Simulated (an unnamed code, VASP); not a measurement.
# Cross-check of AlN (V_N-V_Al) between VASP and the unnamed code, part 2 of 2

Aim: how closely do two programs agree when they are given the same cell, functional and k mesh? Of the first pair: The structure shown is the start of the unnamed-code relaxation below; VASP solves that cell, so the two are compared at the walk's first step.

VASP 6.6.1 and the unnamed code.

So far: The structure; the unnamed code: relaxation, r2SCAN.

## 3. VASP: single point, r2SCAN, start cell, pair 1

Level of this step: r2SCAN, spin-polarised from a ferromagnetic start; plane waves and PAW (Al, N) (VASP).

The same cell, functional and mesh now go to VASP, with its own data sets.

Lines of VASP's logs that name or quote its potential files are left out.

The input, INCAR:

```
SYSTEM = AlN
PREC = Accurate
ENCUT = 580
EDIFF = 1E-06
NELM = 200
ISMEAR = 0
SIGMA = 0.01
LREAL = Auto
ALGO = Normal
METAGGA = R2SCAN
LASPH = .TRUE.
NELECT = 206
NBANDS = 144
ISPIN = 2
MAGMOM = 0 -0 -0 -0 -0 -0 0 -0 -0 -0 -0 -0 -0 0 -0 0 -0 0 -0 -0 -0 0 -0 -0 -0 -0 -0 0 -0 -0 0 0.41 -0 0 -0 -0 0 0.41 0.01 0.46 0.01 0 0.06 -0 0 -0 0.01 0 0.06 -0 -0 0.08
LORBIT = 11
LWAVE = .FALSE.
LCHARG = .FALSE.
ISIF = 2
ISYM = 0
NUPDOWN = 2
GGA_COMPAT = .FALSE.
LMIXTAU = .TRUE.
NCORE = 2
```

The input, POSCAR:

```
AlN
1.0
    0.0000000000      6.5541898631      6.5541898631
    6.5541898631      0.0000000000      6.5541898631
    6.5541898631      6.5541898631      0.0000000000
Al N
26 26
Direct
    0.9963666753      0.0063610455      0.9979987611
    0.0041423121      0.0034671715      0.3297085597
    0.9977223730      0.0043237991      0.6696574392
    0.0031069439      0.3349546696      0.0018033503
    0.9971271812      0.3304728800      0.3397585432
    0.0048125704      0.3337723724      0.6607963136
    0.0017779467      0.6603234100      0.0037621736
    0.9990242120      0.6677067023      0.3386002765
    0.0048273701      0.6681361986      0.6609775717
    0.3369054065      0.9967487973      0.9956673516
    0.3331345362      0.0038978120      0.3272338832
    0.3379502343      0.9993088391      0.6684917727
    0.3330194953      0.3276411036      0.0010457433
    0.3339218951      0.3286373366      0.3316882094
    0.3345112891      0.6724004937      0.9966976086
    0.3382271564      0.6646241703      0.3283012920
    0.3325327074      0.6727778096      0.6657592458
    0.6714996196      0.0000064081      0.9941796010
    0.6667244299      0.9961077569      0.3394751367
    0.6630597512      0.9974343892      0.6666260196
    0.6632686252      0.3295529341      0.0054050158
    0.6671086116      0.3377533374      0.3345524841
    0.6668945501      0.3305010299      0.6728026792
    0.6609647554      0.6712009557      0.0020743220
    0.6711770016      0.6692280193      0.3315707273
    0.6722906403      0.6655155849      0.6616698006
    0.0809849899      0.0784707204      0.0857060921
    0.0888047207      0.0780541929      0.4170028725
    0.0894536186      0.0824019461      0.7491955684
    0.0862229371      0.4198191626      0.0836029336
    0.0836306258      0.4111382270      0.4219149975
    0.0830193375      0.4217206944      0.7443648417
    0.0796553824      0.7559955698      0.0839118963
    0.0856012736      0.7491084486      0.4109133327
    0.0862674124      0.7481988014      0.7542138851
    0.4114446722      0.0835475492      0.0888656740
    0.4164874007      0.0803242675      0.4229527307
    0.4168376347      0.0820392774      0.7558465811
    0.4171972520      0.4168223773      0.0883593567
    0.4200194925      0.4121625337      0.7541816156
    0.4217564730      0.7450714889      0.0812541307
    0.4149872916      0.7564815185      0.4133074501
    0.4152903039      0.7549840031      0.7517285283
    0.7438036740      0.0832958018      0.0868808368
    0.7525283983      0.0768033900      0.4179067218
    0.7465382606      0.0839070139      0.7468771278
    0.7499217451      0.4178938293      0.0880515383
    0.7560391297      0.4129614882      0.4171235587
    0.7545883783      0.4162946996      0.7441423886
    0.7444750003      0.7489234524      0.0881706988
    0.7553944276      0.7504681132      0.4113174254
    0.7463293103      0.7507348891      0.7559329381
```

The input, KPOINTS:

```
Points of the shifted mesh
1
Reciprocal
 0.2500000000  0.2500000000  0.2500000000 1
```

Potentials, in the order of the species: Al and N (PBE family, release 64).

Run with:

```bash
mpirun -np 8 vasp_std
```

Numbers of over 12 decimals in the logs are rounded to 6 here.

What it wrote:

```text
[banner, memory and clock lines left out]
running    8 mpi-ranks, on    1 nodes
[...]
|                                                                             |
|               ----> ADVICE to this user running VASP <----                  |
|                                                                             |
|     You enforced a specific xc type in the INCAR file but a different       |
|     [... a line on the potential file left out ...]
|     I HOPE YOU KNOW WHAT YOU ARE DOING!                                     |
|                                                                             |

 LDA part: xc-table for (None), standard interpolation
 POSCAR, INCAR and KPOINTS ok, starting setup
[...]
entering main loop
       N       E                     dE             d eps       ncg     rms          rms(c)
DAV:   1     0.783452352201E+03    0.78345E+03   -0.10371E+05   576   0.144E+03
DAV:   2    -0.504378873965E+03   -0.12878E+04   -0.12165E+04   720   0.286E+02
DAV:   3    -0.610375008397E+03   -0.10600E+03   -0.10486E+03   696   0.879E+01
DAV:   4    -0.612089961079E+03   -0.17150E+01   -0.17108E+01   672   0.119E+01
DAV:   5    -0.612124965625E+03   -0.35005E-01   -0.34987E-01   712   0.164E+00BRMIX: very serious problems
 the old and the new charge density differ
 old charge density:   208.00000 new  206.00000
    0.451E+01
DAV:   6    -0.514959731190E+03    0.97165E+02   -0.20712E+02   672   0.326E+01    0.203E+01
DAV:   7    -0.494674459837E+03    0.20285E+02   -0.11599E+01   656   0.103E+01    0.115E+01
DAV:   8    -0.511374606220E+03   -0.16700E+02   -0.13208E+01   648   0.108E+01    0.691E+00
DAV:   9    -0.494181714116E+03    0.17193E+02   -0.58671E+00   608   0.863E+00    0.253E+00
[...]
DAV:  32    -0.498861207000E+03   -0.72576E-05   -0.24177E-04   680   0.310E-02    0.917E-03
DAV:  33    -0.498861211280E+03   -0.42799E-05   -0.47726E-05   704   0.165E-02    0.107E-02
DAV:  34    -0.498861212117E+03   -0.83672E-06   -0.30339E-06   392   0.390E-03
   1 F= -.49886121E+03 E0= -.49886120E+03  d E =-.147367E-04  mag=     2.0000
```

Parts of OUTCAR (step 3):

```text
 POSITION                                       TOTAL-FORCE (eV/Angst)
 -----------------------------------------------------------------------------------
      6.58276     13.07145      6.57207        -0.200984      0.183533     -0.696578
      2.18370      2.18812      0.04987        -0.163057      0.007274     -0.573996
      4.41740     10.92832      6.56760        -0.726845      0.275112     -0.286786
      2.20718      0.03218      2.21572        -0.700875      0.083680     -0.189073
      4.39282      8.76220      8.70134        -1.117782      0.154089      0.769236
      6.51859      4.36253      2.21915         0.244889      1.205692     -0.866077
      4.35254      0.03631      4.33954         1.243033     -0.742519      0.773953
      6.59553      8.76704     10.92407        -1.557454     -0.984239      0.202266
      8.71126      4.36381      4.41073         0.945808      0.447571      0.541520
     13.05867      8.73393      8.74102         2.108218      0.265938     -0.495680
      2.17030      4.32818      2.20897         0.542963      0.828630     -0.345367
     10.93108      6.59641      8.76465         0.704949     -1.120926     -0.300473
      2.15428      2.18953      4.33010         0.472384     -0.051556     -0.137054
      4.32790      4.36253      4.34254        -0.625163     -0.835359     -1.654048
[...]
-----------------------------------------------------------------------------------
    total drift:                                0.019748     -0.006475     -0.024085

  FREE ENERGIE OF THE ION-ELECTRON SYSTEM (eV)
  ---------------------------------------------------
  free  energy   TOTEN  =      -498.8612121167 eV

  energy  without entropy=     -498.8611973800  energy(sigma->0) =     -498.86120475

 magnetization (x)
# of ion       s       p       d       tot
------------------------------------------
    1       -0.001   0.000   0.000  -0.000
    2       -0.003  -0.002   0.000  -0.005
    3       -0.001  -0.001   0.000  -0.002
    4       -0.004  -0.006   0.000  -0.010
    5       -0.002  -0.002   0.000  -0.004
    6       -0.002  -0.000   0.000  -0.002
    7       -0.001   0.000   0.000  -0.000
    8       -0.000   0.001   0.000   0.000
    9       -0.003   0.001   0.000  -0.002
   10       -0.003  -0.004   0.000  -0.008
   11       -0.002  -0.002   0.000  -0.004
   12       -0.001   0.000   0.000  -0.001
   13       -0.004  -0.005   0.000  -0.009
[...]
--------------------------------------------------
tot          0.029   1.644   0.000   1.673
```

The run ends at a pressure of -5.25 GPa, with forces up to 2.6 eV/Å.

## 4. Side by side

Known differences besides the potentials themselves: VASP starts from the moments at which the unnamed code ended; VASP keeps PBE cores, the unnamed code makes them for the functional; fixed occupations in the unnamed code, narrow Gaussian smearing in VASP; the cutoff is 500 eV in the unnamed code and 580 eV in VASP (PREC = Accurate, projectors in real space). Total energies have different zeros and are not compared.

Forces on 9 of the 52 atoms, those with the largest forces and the largest differences (eV/Å; atoms numbered as in POSCAR):

```tsv
atom	unnamed code x, y, z	VASP x, y, z
Al6	0.333, 1.214, -0.800	0.245, 1.206, -0.866
Al8	-1.520, -0.988, 0.202	-1.557, -0.984, 0.202
Al10	2.035, 0.184, -0.428	2.108, 0.266, -0.496
Al14	-0.614, -0.801, -1.636	-0.625, -0.835, -1.654
Al16	2.020, -1.020, 0.994	2.047, -1.043, 1.011
Al20	0.479, 0.331, 1.243	0.461, 0.396, 1.334
Al22	-1.787, 1.753, 0.398	-1.810, 1.769, 0.425
N32	1.100, -0.321, -1.375	1.136, -0.357, -1.410
N40	1.293, 0.235, 1.522	1.332, 0.260, 1.594
```

The forces differ by 32 meV/Å r.m.s., which is 4.0 % of the r.m.s. force of 0.796 eV/Å (both taken over all components). Moments aren't recorded for both runs of this pair, so they may hold unlike magnetic states. The cell carries a charge of +2 e against a uniform background, so its pressure also hangs on how the neutralising background is counted, and in a defect's cell a gap may be the spacing between its levels.

## 5. The unnamed code: relaxation, r2SCAN

This run makes the geometry at which the two programs are then compared.

The structure compared here is the end of the unnamed-code relaxation.

This is the run of step 2 again, met here at its other cell.

## 6. VASP: single point, r2SCAN, relaxed atoms in a fixed cell, pair 2

The same cell, functional and mesh now go to VASP, with its own data sets.

INCAR is that of step 3.

The input, POSCAR:

```
AlN
1.0
    0.0000000000      6.5541898600      6.5541898600
    6.5541898600      0.0000000000      6.5541898600
    6.5541898600      6.5541898600      0.0000000000
Al N
26 26
Direct
    0.0003694443      0.9994360672      0.9997577705
    0.0010119151      0.0000578898      0.3330180856
    0.0001479400      0.9992073083      0.6689828602
    0.0063055840      0.3315872715      0.9972360881
    0.0007182054      0.3328704186      0.3335395048
    0.0004516494      0.3299443705      0.6694795105
    0.0001992557      0.6673650194      0.9997761945
    0.9989832723      0.6678901930      0.3321990178
    0.0010768580      0.6678952508      0.6684945193
    0.3325397412      0.0053623474      0.9972124674
    0.3338295332      0.9997747185      0.3335228355
    0.3308648211      0.9995509374      0.6694814069
    0.3318737730      0.3309417044      0.9992782363
    0.3175044751      0.3165469279      0.3202657782
    0.3317892550      0.6676452668      0.9997877851
    0.3179372875      0.7126226958      0.3194196342
    0.3301388302      0.6692043856      0.6688778914
    0.6683139756      0.9992624390      0.9997678879
    0.6688490477      0.9980406644      0.3321815280
    0.6688048245      0.0001545959      0.6685044965
    0.6685791713      0.3308557239      0.9997889460
    0.7135790598      0.3169699985      0.3194353795
    0.6701302796      0.3292125674      0.6688844321
    0.6685633717      0.6676106050      0.9996359857
    0.6688632061      0.6679017430      0.3321127667
    0.6667070491      0.6657945793      0.6684141036
    0.0836880388      0.0827413520      0.0852871015
    0.0843210221      0.0833533309      0.4170690929
    0.0837498725      0.0828347657      0.7504823918
    0.0832950022      0.4159824650      0.0857389553
    0.0830921079      0.4170567702      0.4184009679
    0.0594073025      0.4259705477      0.7569970037
    0.0837825815      0.7495937627      0.0845507872
    0.0833133053      0.7494520170      0.4177601002
    0.0835665878      0.7511364762      0.7503690956
    0.4169276707      0.0823582420      0.0857299375
    0.4180239466      0.0821336817      0.4183882780
    0.4268790570      0.0585494128      0.7569679291
    0.4175133107      0.4165689068      0.0866424156
    0.4278741636      0.4269378433      0.7589890126
    0.4178828172      0.7470172578      0.0857689874
    0.4180438256      0.7489795376      0.4182589154
    0.4171075841      0.7494623157      0.7514485349
    0.7505331525      0.0828578222      0.0845435051
    0.7504261392      0.0823393414      0.4177640854
    0.7520787079      0.0826365426      0.7503620404
    0.7479692151      0.4169190922      0.0857918242
    0.7499439354      0.4170748302      0.4182716108
    0.7503763151      0.4161989785      0.7514513136
    0.7504993431      0.7495528489      0.0845538402
    0.7504656018      0.7495174649      0.4181414794
    0.7504849384      0.7495473906      0.7512454864
```

KPOINTS is that of step 3.

Run with:

```bash
mpirun -np 8 vasp_std
```

What it wrote:

```text
[banner, memory and clock lines left out]
running    8 mpi-ranks, on    1 nodes
[...]
[... a notice as in an earlier step ...]

 LDA part: xc-table for (None), standard interpolation
 POSCAR, INCAR and KPOINTS ok, starting setup
[...]
entering main loop
       N       E                     dE             d eps       ncg     rms          rms(c)
DAV:   1     0.796589841287E+03    0.79659E+03   -0.10386E+05   576   0.144E+03
DAV:   2    -0.505390765863E+03   -0.13020E+04   -0.12279E+04   720   0.288E+02
DAV:   3    -0.612944438617E+03   -0.10755E+03   -0.10644E+03   688   0.880E+01
DAV:   4    -0.614793456985E+03   -0.18490E+01   -0.18441E+01   688   0.122E+01
DAV:   5    -0.614834810573E+03   -0.41354E-01   -0.41324E-01   720   0.179E+00BRMIX: very serious problems
 the old and the new charge density differ
 old charge density:   208.00000 new  206.00000
    0.454E+01
DAV:   6    -0.518793362494E+03    0.96041E+02   -0.20590E+02   672   0.323E+01    0.203E+01
DAV:   7    -0.498153372885E+03    0.20640E+02   -0.97047E+00   656   0.994E+00    0.116E+01
DAV:   8    -0.519974122970E+03   -0.21821E+02   -0.19470E+01   656   0.120E+01    0.733E+00
DAV:   9    -0.498121770374E+03    0.21852E+02   -0.10937E+01   608   0.101E+01    0.146E+00
[...]
DAV:  21    -0.502273867604E+03   -0.14543E-04   -0.11418E-05   632   0.107E-02    0.704E-03
DAV:  22    -0.502273869365E+03   -0.17609E-05   -0.40514E-06   576   0.831E-03    0.390E-03
DAV:  23    -0.502273870120E+03   -0.75576E-06   -0.12019E-06   456   0.294E-03
   1 F= -.50227387E+03 E0= -.50227387E+03  d E =-.315650E-19  mag=     2.0000
```

OUTCAR, selected parts (step 6):

```text
 POSITION                                       TOTAL-FORCE (eV/Angst)
 -----------------------------------------------------------------------------------
     13.10310      6.55502      6.55292         0.003562     -0.001526     -0.003688
      2.18304      2.18930      0.00701         0.000765      0.000084     -0.001283
     10.93364      4.38561      6.54996         0.001663     -0.000031     -0.002477
      8.70936      6.57740      2.21461         0.011430      0.009626     -0.010268
      4.36778      2.19079      2.18640        -0.004493      0.006379     -0.000835
      6.55041      4.39086      2.16548        -0.000036     -0.006987     -0.000684
     10.92676      6.55403      4.37534         0.007296      0.000661      0.003516
      6.55477      8.72482     10.92501         0.000154     -0.001612      0.002958
      8.75895      4.38850      4.38457         0.007899     -0.002208     -0.001346
      6.57107      8.71545      2.21467         0.008645      0.013360     -0.012333
      8.73869      4.37395      8.74070         0.006313     -0.004172      0.001326
     10.93915      6.55646      8.71980        -0.006274     -0.002804     -0.001917
      8.71851      8.72462      4.34422         0.006591      0.004820     -0.015870
      4.17379      4.18007      4.15569        -0.008712     -0.007588     -0.007835
[...]
-----------------------------------------------------------------------------------
    total drift:                                0.056473     -0.011987      0.068565

  FREE ENERGIE OF THE ION-ELECTRON SYSTEM (eV)
  ---------------------------------------------------
  free  energy   TOTEN  =      -502.2738701205 eV

  energy  without entropy=     -502.2738701205  energy(sigma->0) =     -502.27387012

 magnetization (x)
# of ion       s       p       d       tot
------------------------------------------
    1       -0.000   0.000   0.000   0.000
    2       -0.000  -0.000   0.000  -0.000
    3       -0.000  -0.000   0.000  -0.001
    4       -0.002  -0.003   0.000  -0.005
    5       -0.000  -0.000   0.000  -0.000
    6       -0.002  -0.002   0.000  -0.004
    7       -0.000   0.000   0.000   0.000
    8       -0.000  -0.000   0.000  -0.000
    9       -0.003  -0.002   0.000  -0.005
   10       -0.002  -0.003   0.000  -0.005
   11       -0.000  -0.000   0.000  -0.000
   12       -0.002  -0.002   0.000  -0.004
   13       -0.003  -0.004   0.000  -0.006
[...]
--------------------------------------------------
tot          0.044   1.378   0.000   1.421
```

The run ends at a pressure of -2.82 GPa, with forces up to 0.026 eV/Å.

## 7. Comparison

What differs besides the data sets and the points named for the pairs above, as far as they apply: site moments are counted in spheres of each program's own size. Total energies have different zeros and are not compared.

The two programs side by side:

```tsv
quantity	unnamed code	VASP	difference
total moment, fixed by the input (μB)	2.00	2.00	0.00
moment on N40 (μB)	0.46	0.45	+0.01
moment on N32 (μB)	0.41	0.40	0.00
moment on N38 (μB)	0.41	0.40	+0.01
moment on N52 (μB)	0.08	0.08	+0.01
moment on N43 (μB)	0.06	0.06	0.00
moment on N49 (μB)	0.06	0.06	0.00
```

The largest component of a force difference here is 21 meV/Å. The cell carries a charge of +2 e against a uniform background, so its pressure also hangs on how the neutralising background is counted, and in a defect's cell a gap may be the spacing between its levels.

## 8. What came out

| Property | Result |
| --- | --- |
| r.m.s. force difference (single point, r2SCAN, start cell, pair 1) | 4.0 % of the r.m.s. force |
| difference in moment on N40 (single point, r2SCAN, relaxed atoms in a fixed cell, pair 2) | 0.0070 μB |
| r.m.s. force difference (single point, r2SCAN, relaxed atoms in a fixed cell, pair 2) | 6.7 meV/Å |

The r.m.s. force difference is 4.0 % of the r.m.s. force (single point, r2SCAN, start cell, pair 1), beyond the 3 % picked in this series as the mark of a large difference. What causes the difference of the single point, r2SCAN, start cell, pair 1 pair stays open here. How closely two codes agree says nothing of how well the functional describes the real material.

[Lines on the potential files, build, host, timing and source positions are cut from VASP's logs without a mark.]

[Logs are printed without paths, hosts, clocks, repeated set-up lines and the standing remarks that a program may print on its own settings, such as how far it seeks lower states.]

[Hosts, paths, dates, database ids (printed as entryN), source tags and the programs' standing remarks are cut or masked in the printed files.]

[VASP runs that did not converge can be left out without a line of their own.]
